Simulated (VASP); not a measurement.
Method: PBE GGA, VASP's PBE PAW potentials (set 64) (plane waves; VASP).

The input files of a VASP run:

POSCAR:
```
Mg2Ge
1
    0.0000000000     3.2589000000     3.2589000000
    3.2589000000     0.0000000000     3.2589000000
    3.2589000000     3.2589000000     0.0000000000
Mg Ge
2 1
Direct
  0.2500000000   0.2500000000   0.2500000000
  0.7500000000   0.7500000000   0.7500000000
  0.0000000000   0.0000000000   0.0000000000
```

**INCAR**
```
LCHARG = .False.
LREAL = .False.   # projection in real space or not
LWAVE = .False.
ISIF = 2
LMAXMIX = 4   # l cut-off of mixed one-centre charges
LASPH = .True.
ISMEAR = 0
EDIFF = 1E-6
NELM = 100   # most electronic steps
SYSTEM = Mg2Ge
GGA = PE
ENCUT = 375
PREC = Accurate
SIGMA = 0.05   # width (eV)
ALGO = Normal
```

### KPOINTS
```
Automatic mesh
0
Gamma
5 5 5
0 0 0
```

POTCAR, in this order: Mg Ge_d (PBE.64 set). Program: vasp_std.

Output of the run:

**OUTCAR**
```
 ion  position               nearest neighbor table
   1  0.250  0.250  0.250-   3 2.82   3 2.82   3 2.82   3 2.82   2 3.26   2 3.26   2 3.26   2 3.26
                             2 3.26   2 3.26
   2  0.750  0.750  0.750-   3 2.82   3 2.82   3 2.82   3 2.82   1 3.26   1 3.26   1 3.26   1 3.26
                             1 3.26   1 3.26
   3  0.000  0.000  0.000-   2 2.82   2 2.82   2 2.82   1 2.82   2 2.82   1 2.82   1 2.82   1 2.82
  LATTYP: Found a face centered cubic cell.
 ALAT       =     6.5178000000
 Subroutine PRICEL returns:
 Original cell was already a primitive cell.
 Subroutine GETGRP returns: Found 48 space group operations
The static configuration has the point symmetry O_h .
The dynamic configuration has the point symmetry O_h .
 Subroutine INISYM returns: Found 48 space group operations
 Subroutine IBZKPT returns following result:
 Found     10 irreducible k-points:

 Following reciprocal coordinates:
            Coordinates               Weight
  0.000000  0.000000  0.000000      1.000000
  0.200000  0.000000  0.000000      8.000000
  0.400000  0.000000  0.000000      8.000000
  0.200000  0.200000  0.000000      6.000000
  0.400000  0.200000  0.000000     24.000000
 -0.400000  0.200000  0.000000     24.000000
...
```

File OSZICAR:
```
       N       E                     dE             d eps       ncg     rms          rms(c)
DAV:   1     0.746660338219E+02    0.74666E+02   -0.76784E+03   275   0.188E+03
DAV:   2     0.929070769675E+00   -0.73737E+02   -0.71353E+02   260   0.383E+02
DAV:   3    -0.853271212786E+01   -0.94618E+01   -0.94347E+01   330   0.983E+01
DAV:   4    -0.877303634739E+01   -0.24032E+00   -0.24029E+00   280   0.160E+01
DAV:   5    -0.877873673877E+01   -0.57004E-02   -0.57002E-02   361   0.266E+00    0.320E+00
DAV:   6    -0.835369508059E+01    0.42504E+00   -0.62132E-01   300   0.440E+00    0.167E+00
DAV:   7    -0.827059459248E+01    0.83100E-01   -0.30052E-01   325   0.377E+00    0.556E-01
DAV:   8    -0.827172167211E+01   -0.11271E-02   -0.19967E-02   305   0.240E+00    0.126E-01
DAV:   9    -0.827161572391E+01    0.10595E-03   -0.15898E-03   330   0.752E-01    0.274E-02
DAV:  10    -0.827164432231E+01   -0.28598E-04   -0.88683E-05   280   0.751E-02    0.120E-02
DAV:  11    -0.827165511789E+01   -0.10796E-04   -0.18764E-05   305   0.411E-02    0.339E-03
DAV:  12    -0.827165522417E+01   -0.10627E-06   -0.18271E-06   277   0.151E-02
   1 F= -.82716552E+01 E0= -.82716552E+01  d E =-.108400E-10
```

File OUTCAR:
```
------------------------ aborting loop because EDIFF is reached ----------------------------------------
  FORCE on cell =-STRESS in cart. coord.  units (eV):
  Direction    XX          YY          ZZ          XY          YZ          ZX
  --------------------------------------------------------------------------------------
  Total       -1.0267997     -1.0267997     -1.0267997      0.0000000      0.0000000      0.0000000
  in kB      -23.7658431    -23.7658431    -23.7658431      0.0000000      0.0000000      0.0000000
  external PRESSURE =     -23.7658431 kB  Pullay stress =       0.0000000 kB
  volume of cell :       69.22
      direct lattice vectors                 reciprocal lattice vectors
     0.000000000  3.258900000  3.258900000    -0.153426003  0.153426003  0.153426003
     3.258900000  0.000000000  3.258900000     0.153426003 -0.153426003  0.153426003
     3.258900000  3.258900000  0.000000000     0.153426003  0.153426003 -0.153426003
  FREE ENERGIE OF THE ION-ELECTRON SYSTEM (eV)
  ---------------------------------------------------
  free  energy   TOTEN  =        -8.2716552242 eV

  energy  without entropy=       -8.2716552242  energy(sigma->0) =       -8.27165522
```
(Selected blocks of OUTCAR.)

OUTCAR:
```
 val. band max:        3.1837639729   @ k =   0.0000   0.0000   0.0000

 cond. band min:       3.6196861991   @ k =   0.4000   0.4000   0.0000


 Fermi energy:         3.4006921789

 k-point     1 :       0.0000    0.0000    0.0000
  band No.  band energies     occupation
      1     -20.5005      2.00000
      2     -20.5005      2.00000
      3     -20.5005      2.00000
      4     -20.4851      2.00000
      5     -20.4851      2.00000
      6      -6.3026      2.00000
      7       3.1838      2.00000
      8       3.1838      2.00000
      9       3.1838      2.00000
     10       3.8766      0.00000
     11       5.8562      0.00000
     12       5.8562      0.00000
     13       5.8562      0.00000

 k-point     2 :       0.2000    0.0000    0.0000
  band No.  band energies     occupation
      1     -20.5004      2.00000
      2     -20.5002      2.00000
      3     -20.5002      2.00000
      4     -20.4851      2.00000
      5     -20.4851      2.00000
      6      -6.0015      2.00000
      7       0.8518      2.00000
      8       2.8605      2.00000
      9       2.8605      2.00000
     10       4.4563      0.00000
     11       6.3133      0.00000
     12       6.3133      0.00000
     13       7.0426      0.00000

 k-point     3 :       0.4000    0.0000    0.0000
  band No.  band energies     occupation
      1     -20.5003      2.00000
      2     -20.4997      2.00000
      3     -20.4997      2.00000
      4     -20.4849      2.00000
      5     -20.4849      2.00000
      6      -5.3299      2.00000
      7      -1.1538      2.00000
      8       2.5151      2.00000
      9       2.5151      2.00000
     10       3.9837      0.00000
     11       5.9518      0.00000
     12       5.9519      0.00000
     13       7.9579      0.00000

 k-point     4 :       0.2000    0.2000    0.0000
  band No.  band energies     occupation
      1     -20.5008      2.00000
      2     -20.4999      2.00000
      3     -20.4999      2.00000
...
```

The compound is Mg2Ge in the antifluorite structure. The cell was not relaxed at this level. The run is one of a series of settings (ENCUT = 375 against the base run), some of them coarse on purpose.
